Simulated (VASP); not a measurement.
These are LDA (Ceperley-Alder, Perdew-Zunger), VASP's LDA PAW potentials (set 64) (plane waves; VASP) values and carry that method's errors.

VASP input:

POSCAR:
```
Hf
1
    5.3771810000     0.0000000000     0.0000000000
    0.0000000000     9.9888050000     0.0000000000
    0.0000000000     0.0000000000    10.3644040000
Hf
20
Direct
  0.9166670000   0.0000000000   0.1929680000
  0.9166670000   0.5000000000   0.1929680000
  0.2500000000   0.7500000000   0.1929680000
  0.5833330000   0.2500000000   0.1929680000
  0.4166670000   0.0000000000   0.3464850000
  0.4166670000   0.5000000000   0.3464850000
  0.7500000000   0.7500000000   0.3464850000
  0.0833330000   0.2500000000   0.3464850000
  0.9166670000   0.0000000000   0.5000000000
  0.9166670000   0.5000000000   0.5000000000
  0.2500000000   0.7500000000   0.5000000000
  0.5833330000   0.2500000000   0.5000000000
  0.4166670000   0.0000000000   0.6535150000
  0.4166670000   0.5000000000   0.6535150000
  0.7500000000   0.7500000000   0.6535150000
  0.0833330000   0.2500000000   0.6535150000
  0.9166670000   0.0000000000   0.8070320000
  0.9166670000   0.5000000000   0.8070320000
  0.2500000000   0.7500000000   0.8070320000
  0.5833330000   0.2500000000   0.8070320000
```

INCAR:
```
ALGO = Normal
EDIFF = 1E-6
ENCUT = 300
ISIF = 2
ISMEAR = 0
LASPH = T
LCHARG = F
LMAXMIX = 6
LREAL = Auto
LWAVE = F
NELM = 100
PREC = Accurate
SIGMA = 0.1
SYSTEM = Hf
```

### KPOINTS
```
K-points
0
Gamma
 5 3 1
```

POTCAR, in this order: Hf_pv (LDA.64 set). Program: vasp_std.

Output of the run:

OUTCAR:
```
 ion  position               nearest neighbor table
   1  0.917  0.000  0.193-   3 3.07   4 3.07   8 3.09   7 3.09   5 3.12   5 3.12   9 3.18
   2  0.917  0.500  0.193-   3 3.07   4 3.07   8 3.09   7 3.09   6 3.12   6 3.12  10 3.18
   3  0.250  0.750  0.193-   1 3.07   2 3.07   5 3.09   6 3.09   7 3.12   7 3.12  11 3.18
   4  0.583  0.250  0.193-   1 3.07   2 3.07   5 3.09   6 3.09   8 3.12   8 3.12  12 3.18
   5  0.417  0.000  0.346-   7 3.07   8 3.07  12 3.09  11 3.09   4 3.09   3 3.09   9 3.12   9 3.12
                             1 3.12   1 3.12  13 3.18
   6  0.417  0.500  0.346-   7 3.07   8 3.07  12 3.09  11 3.09   4 3.09   3 3.09  10 3.12  10 3.12
                             2 3.12   2 3.12  14 3.18
   7  0.750  0.750  0.346-   5 3.07   6 3.07   9 3.09  10 3.09   1 3.09   2 3.09  11 3.12  11 3.12
                             3 3.12   3 3.12  15 3.18
   8  0.083  0.250  0.346-   5 3.07   6 3.07   9 3.09  10 3.09   1 3.09   2 3.09  12 3.12  12 3.12
                             4 3.12   4 3.12  16 3.18
   9  0.917  0.000  0.500-  11 3.07  12 3.07   8 3.09  16 3.09  15 3.09   7 3.09   5 3.12  13 3.12
                             5 3.12  13 3.12   1 3.18  17 3.18
  10  0.917  0.500  0.500-  11 3.07  12 3.07   8 3.09  16 3.09  15 3.09   7 3.09   6 3.12  14 3.12
                             6 3.12  14 3.12   2 3.18  18 3.18
  11  0.250  0.750  0.500-   9 3.07  10 3.07   5 3.09   6 3.09  13 3.09  14 3.09   7 3.12  15 3.12
                             7 3.12  15 3.12   3 3.18  19 3.18
  12  0.583  0.250  0.500-   9 3.07  10 3.07   5 3.09   6 3.09  13 3.09  14 3.09   8 3.12  16 3.12
                             8 3.12  16 3.12   4 3.18  20 3.18
  13  0.417  0.000  0.654-  15 3.07  16 3.07  12 3.09  11 3.09  20 3.09  19 3.09   9 3.12   9 3.12
                            17 3.12  17 3.12   5 3.18
  14  0.417  0.500  0.654-  15 3.07  16 3.07  12 3.09  11 3.09  20 3.09  19 3.09  10 3.12  10 3.12
                            18 3.12  18 3.12   6 3.18
  15  0.750  0.750  0.654-  13 3.07  14 3.07   9 3.09  10 3.09  17 3.09  18 3.09  11 3.12  11 3.12
                            19 3.12  19 3.12   7 3.18
  16  0.083  0.250  0.654-  13 3.07  14 3.07   9 3.09  10 3.09  17 3.09  18 3.09  12 3.12  12 3.12
                            20 3.12  20 3.12   8 3.18
  17  0.917  0.000  0.807-  19 3.07  20 3.07  16 3.09  15 3.09  13 3.12  13 3.12   9 3.18
  18  0.917  0.500  0.807-  19 3.07  20 3.07  16 3.09  15 3.09  14 3.12  14 3.12  10 3.18
  19  0.250  0.750  0.807-  17 3.07  18 3.07  13 3.09  14 3.09  15 3.12  15 3.12  11 3.18
  20  0.583  0.250  0.807-  17 3.07  18 3.07  13 3.09  14 3.09  16 3.12  16 3.12  12 3.18
  LATTYP: Found a simple orthorhombic cell.
 ALAT       =     5.3771810000
 B/A-ratio  =     1.8576285604
 C/A-ratio  =     1.9274791010
 Subroutine PRICEL returns:
 Original cell was already a primitive cell.
 Subroutine GETGRP returns: Found  8 space group operations
The static configuration has the point symmetry C_1h.
 The point group associated with its full space group is D_2h.
The dynamic configuration has the point symmetry C_1h.
 Subroutine INISYM returns: Found  8 space group operations
 Subroutine IBZKPT returns following result:
 Found      6 irreducible k-points:

 Following reciprocal coordinates:
            Coordinates               Weight
  0.000000  0.000000  0.000000      1.000000
  0.200000  0.000000  0.000000      2.000000
  0.400000  0.000000  0.000000      2.000000
  0.000000  0.333333  0.000000      2.000000
  0.200000  0.333333  0.000000      4.000000
  0.400000  0.333333  0.000000      4.000000
   k-points           NKPTS =      6   k-points in BZ     NKDIM =      6   number of bands    NBANDS=    120
   number of dos      NEDOS =    301   number of ions     NIONS =     20
   total plane-waves  NPLWV = 100800
   dimension x,y,z NGX =    30 NGY =   56 NGZ =   60
   dimension x,y,z NGXF=    60 NGYF=  112 NGZF=  120
   ions per type =              20
   PREC   = accura    normal or accurate (medium, high low for compatibility)
   ISTART =      0    job   : 0-new  1-cont  2-samecut
   ICHARG =      2    charge: 1-file 2-atom 10-const
   ISPIN  =      1    spin polarized calculation?
   LNONCOLLINEAR =      F non collinear calculations
   LSORBIT =      F    spin-orbit coupling
   INIWAV =      1    electr: 0-lowe 1-rand  2-diag
   ENCUT  =  300.0 eV  22.05 Ry    4.70 a.u.   7.59 14.11 14.64*2*pi/ulx,y,z
   NELM   =    100;   NELMIN=  2; NELMDL= -5     # of ELM steps
   EDIFF  = 0.1E-05   stopping-criterion for ELM
   LREAL  =      T    real-space projection
   NLSPLINE    = F    spline interpolate recip. space projectors
   LMAXMIX     =    6 max onsite mixed and CHGCAR
   VOSKOWN=      0    Vosko Wilk Nusair interpolation
...
```

**OSZICAR**
```
       N       E                     dE             d eps       ncg     rms          rms(c)
DAV:   1     0.794266126395E+03    0.79427E+03   -0.84371E+04  1800   0.103E+03
DAV:   2    -0.143804243140E+03   -0.93807E+03   -0.90523E+03  1712   0.312E+02
DAV:   3    -0.212922103864E+03   -0.69118E+02   -0.65720E+02  1936   0.546E+01
DAV:   4    -0.216834658267E+03   -0.39126E+01   -0.36986E+01  1880   0.117E+01
DAV:   5    -0.217073202914E+03   -0.23854E+00   -0.23072E+00  1952   0.228E+00    0.208E+02
DAV:   6    -0.210886657191E+03    0.61865E+01   -0.13407E+02  1896   0.219E+01    0.825E+01
DAV:   7    -0.221696741828E+03   -0.10810E+02   -0.23821E+02  1800   0.231E+01    0.102E+02
DAV:   8    -0.200721579689E+03    0.20975E+02   -0.91221E+01  1840   0.150E+01    0.277E+01
DAV:   9    -0.200883670581E+03   -0.16209E+00   -0.84488E+00  1952   0.617E+00    0.194E+01
DAV:  10    -0.200883424855E+03    0.24573E-03   -0.54099E-01  1936   0.180E+00    0.155E+01
DAV:  11    -0.200842309964E+03    0.41115E-01   -0.51872E-02  1872   0.659E-01    0.108E+01
DAV:  12    -0.200784497331E+03    0.57813E-01   -0.21901E-01  1904   0.127E+00    0.294E+00
DAV:  13    -0.200783172919E+03    0.13244E-02   -0.37795E-02  1848   0.528E-01    0.206E+00
DAV:  14    -0.200780312099E+03    0.28608E-02   -0.66732E-03  1848   0.262E-01    0.149E+00
DAV:  15    -0.200778516836E+03    0.17953E-02   -0.53217E-03  1888   0.225E-01    0.761E-01
DAV:  16    -0.200777977638E+03    0.53920E-03   -0.25712E-03  1928   0.147E-01    0.225E-01
DAV:  17    -0.200777964684E+03    0.12954E-04   -0.47606E-04  1976   0.545E-02    0.148E-01
DAV:  18    -0.200777966853E+03   -0.21686E-05   -0.43167E-05  1880   0.174E-02    0.152E-01
DAV:  19    -0.200777964149E+03    0.27035E-05   -0.20022E-05  1808   0.137E-02    0.773E-02
DAV:  20    -0.200777960706E+03    0.34433E-05   -0.11537E-05  1528   0.105E-02    0.517E-02
DAV:  21    -0.200777959809E+03    0.89685E-06   -0.29128E-06  1256   0.552E-03
   1 F= -.20077796E+03 E0= -.20070797E+03  d E =-.139987E+00
```

OUTCAR:
```
------------------------ aborting loop because EDIFF is reached ----------------------------------------
  FORCE on cell =-STRESS in cart. coord.  units (eV):
  Direction    XX          YY          ZZ          XY          YZ          ZX
  --------------------------------------------------------------------------------------
  Total      -27.5887681    -24.4538616    -30.5899686      0.0000000      0.0000000      0.0000000
  in kB      -79.4018037    -70.3793918    -88.0394031      0.0000000      0.0000000      0.0000000
  external PRESSURE =     -79.2735329 kB  Pullay stress =       0.0000000 kB
  volume of cell :      556.69
      direct lattice vectors                 reciprocal lattice vectors
     5.377181000  0.000000000  0.000000000     0.185971051  0.000000000  0.000000000
     0.000000000  9.988805000  0.000000000     0.000000000  0.100112075  0.000000000
     0.000000000  0.000000000 10.364404000     0.000000000  0.000000000  0.096484081
 POSITION                                       TOTAL-FORCE (eV/Angst)
 -----------------------------------------------------------------------------------
      4.92908      0.00000      2.00000         0.000000     -0.000000      0.315385
      4.92908      4.99440      2.00000        -0.000000     -0.000000      0.315385
      1.34430      7.49160      2.00000         0.645260      0.000000      0.279982
      3.13669      2.49720      2.00000        -0.645260      0.000000      0.279982
      2.24049      0.00000      3.59111         0.000000      0.000000     -0.183708
      2.24049      4.99440      3.59111         0.000000      0.000000     -0.183708
      4.03289      7.49160      3.59111        -0.215016      0.000000     -0.048072
      0.44810      2.49720      3.59111         0.215016      0.000000     -0.048072
      4.92908      0.00000      5.18220         0.000000      0.000000     -0.000000
      4.92908      4.99440      5.18220         0.000000      0.000000     -0.000000
      1.34430      7.49160      5.18220         0.084042      0.000000     -0.000000
      3.13669      2.49720      5.18220        -0.084042      0.000000     -0.000000
      2.24049      0.00000      6.77329         0.000000      0.000000      0.183708
      2.24049      4.99440      6.77329         0.000000      0.000000      0.183708
      4.03289      7.49160      6.77329        -0.215016      0.000000      0.048072
      0.44810      2.49720      6.77329         0.215016      0.000000      0.048072
      4.92908      0.00000      8.36441         0.000000     -0.000000     -0.315385
      4.92908      4.99440      8.36441        -0.000000     -0.000000     -0.315385
      1.34430      7.49160      8.36441         0.645260      0.000000     -0.279982
      3.13669      2.49720      8.36441        -0.645260      0.000000     -0.279982
 -----------------------------------------------------------------------------------
    total drift:                                0.008013      0.000000      0.000000
  FREE ENERGIE OF THE ION-ELECTRON SYSTEM (eV)
  ---------------------------------------------------
  free  energy   TOTEN  =      -200.7779598090 eV

  energy  without entropy=     -200.6379725656  energy(sigma->0) =     -200.70796619
```
(Selected blocks of OUTCAR.)

At this cut-off the stress carries a Pulay error, which pulls relaxed volumes low. The vacuum is only 4 Å thick, so neighbouring slabs may still interact; values per volume refer to the whole cell, vacuum included.

The cell is an unrelaxed five-layer slab of Hf in a hypothetical double-hcp stacking (ABAC), not the hcp ground state.
